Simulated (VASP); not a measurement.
Method: HSE06 screened hybrid, VASP's PBE PAW potentials (set 64) (plane waves; VASP).

VASP ran on this input.

**INCAR**
```
AEXX=0.25
ALGO=Normal
EDIFF=1E-5
ENCUT=400
GGA=PE
HFSCREEN=0.2
ISIF=0
ISMEAR=0
ISPIN=2
ISYM=0
LASPH=.True.
LCHARG=.False.
LHFCALC=.True.
LMAXMIX=4
LORBIT=10
LREAL=Auto
LWAVE=.False.
MAGMOM=63*0.0317
NELECT=252.0
NELM=50
NELMIN=4
NUPDOWN=2
PREC=Normal
PRECFOCK=Fast
SIGMA=0.05
SYSTEM=Ga32As31
```

File POSCAR:
```
Ga32As31
1
   11.5222104212     0.0000000000     0.0000000000
    0.0000000000    11.5222104212     0.0000000000
    0.0000000000     0.0000000000    11.5222104212
Ga As
32 31
Direct
  0.4984143992   0.0005970566   0.0002348400
  0.7495367959   0.2508443529   0.9993333811
  0.7499928996   0.9988948377   0.2505511946
  0.0003884049   0.9996255022   0.9993551170
  0.2508380165   0.2484999898   0.0002803813
  0.5007363650   0.4994421442   0.9991307057
  0.7517956470   0.7498082010   0.0004025105
  0.2502618786   0.0004731443   0.2483322519
  0.4972301037   0.2468310469   0.2475683090
  0.7522911599   0.5025353073   0.2484297590
  0.5006182158   0.9990335755   0.5002653681
  0.7517797292   0.2493868482   0.5006688058
  0.7515820417   0.0013056083   0.7495739767
  0.9996302758   0.5015084795   0.0006766687
  0.2494688114   0.7502710348   0.9994645397
  0.0011771387   0.2502179019   0.2501968476
  0.2488327368   0.4996120952   0.2504819525
  0.5003296569   0.7513789194   0.2501936790
  0.9996906741   0.0008228686   0.5016910670
  0.2488679842   0.2504584308   0.4998917556
  0.4969713690   0.5031567258   0.5030245501
  0.7499800364   0.7515110492   0.4999651332
  0.2496428815   0.9996342472   0.7506820033
  0.5008445778   0.2502287446   0.7510529639
  0.7499470270   0.4996550988   0.7511161557
  0.9997810946   0.7495422248   0.2481102525
  0.0012835855   0.4999477172   0.5001577493
  0.2506352289   0.7500564305   0.5018477021
  0.9995362102   0.2480558148   0.7500175209
  0.2506070718   0.5016278304   0.7499784037
  0.4980809696   0.7496760466   0.7502602464
  0.0004710725   0.7505491343   0.7506184306
  0.6262984191   0.1255895096   0.1257606365
  0.8743502835   0.3739494855   0.1259297894
  0.8744900297   0.1258689213   0.3736004144
  0.1250496340   0.1250988714   0.1246837710
  0.3758476724   0.3761948797   0.1259340723
  0.6237493050   0.6244557121   0.1257417075
  0.8751478183   0.8751012876   0.1249391722
  0.3755764062   0.1254938959   0.3767817508
  0.8746711565   0.6247115046   0.3764820993
  0.6241390384   0.1262443237   0.6240000955
  0.8745889123   0.3761730239   0.6245023119
  0.8747427248   0.1252403316   0.8754415135
  0.1250818607   0.6248833920   0.1249227032
  0.3748630504   0.8751088653   0.1247157208
  0.1249071603   0.3749779626   0.3750747269
  0.3754465035   0.6246668576   0.3735043774
  0.6249669909   0.8751574482   0.3750964116
  0.1250391987   0.1250592677   0.6252949688
  0.3756552313   0.3737475076   0.6247231435
  0.6262685851   0.6247024816   0.6247211364
  0.8751397173   0.8755058699   0.6253649026
  0.3751755545   0.1251511447   0.8748261260
  0.6250870211   0.3749839907   0.8749816997
  0.8751874166   0.6250092889   0.8751657745
  0.1248957698   0.8750718273   0.3749430586
  0.1253337134   0.6252455986   0.6253376063
  0.3751311423   0.8751224992   0.6253755254
  0.1250086191   0.3749720356   0.8751360896
  0.3750677224   0.6247857383   0.8754445724
  0.6251419395   0.8752562821   0.8749839059
  0.1249893430   0.8750217859   0.8750399933
```

File KPOINTS:
```
Automatic mesh
0
Gamma
1 1 1
0 0 0
```

POTCAR, in this order: Ga As (PBE.64 set). Program: vasp_gam. Read from the step before: WAVECAR.

The cell is charged, with a uniform compensating background. The supercell is sampled at Γ alone, which is coarse: total energies, pressure and levels can be off, energies of defects by several tenths of an eV. NUPDOWN holds the cell in a triplet (two unpaired electrons). The lowest empty spin-down level lies below the highest filled spin-up one, so this need not be the ground state.

**Question.** What does the run give for the energy per atom (σ→0) in this triplet state?

**Answer.** 
```
Item                                    Value
---------------------  ----------------------
energy per atom (σ→0)  -460.4 kJ/mol of atoms
```

File OSZICAR:
```
...
DAV:   4    -0.300611074691E+03    0.65601E-02   -0.25061E-02   705   0.271E-01    0.296E+00
DAV:   5    -0.300606845832E+03    0.42289E-02   -0.12805E-02   712   0.190E-01    0.164E+00
DAV:   6    -0.300604887493E+03    0.19583E-02   -0.41521E-03   713   0.106E-01    0.912E-01
DAV:   7    -0.300604227169E+03    0.66032E-03   -0.79340E-04   690   0.471E-02    0.513E-01
DAV:   8    -0.300604000108E+03    0.22706E-03   -0.23951E-04   698   0.266E-02    0.284E-01
DAV:   9    -0.300603945301E+03    0.54807E-04   -0.11714E-04   698   0.173E-02    0.153E-01
DAV:  10    -0.300603944806E+03    0.49530E-06   -0.56173E-05   514   0.103E-02
   1 F= -.30060394E+03 E0= -.30060371E+03  d E =-.476457E-03  mag=     2.0000
```

The cell is a supercell with a defect, built from GaAs (zinc blende): vac_As, charge -1. The cell's shape comes from a PBE relaxation.
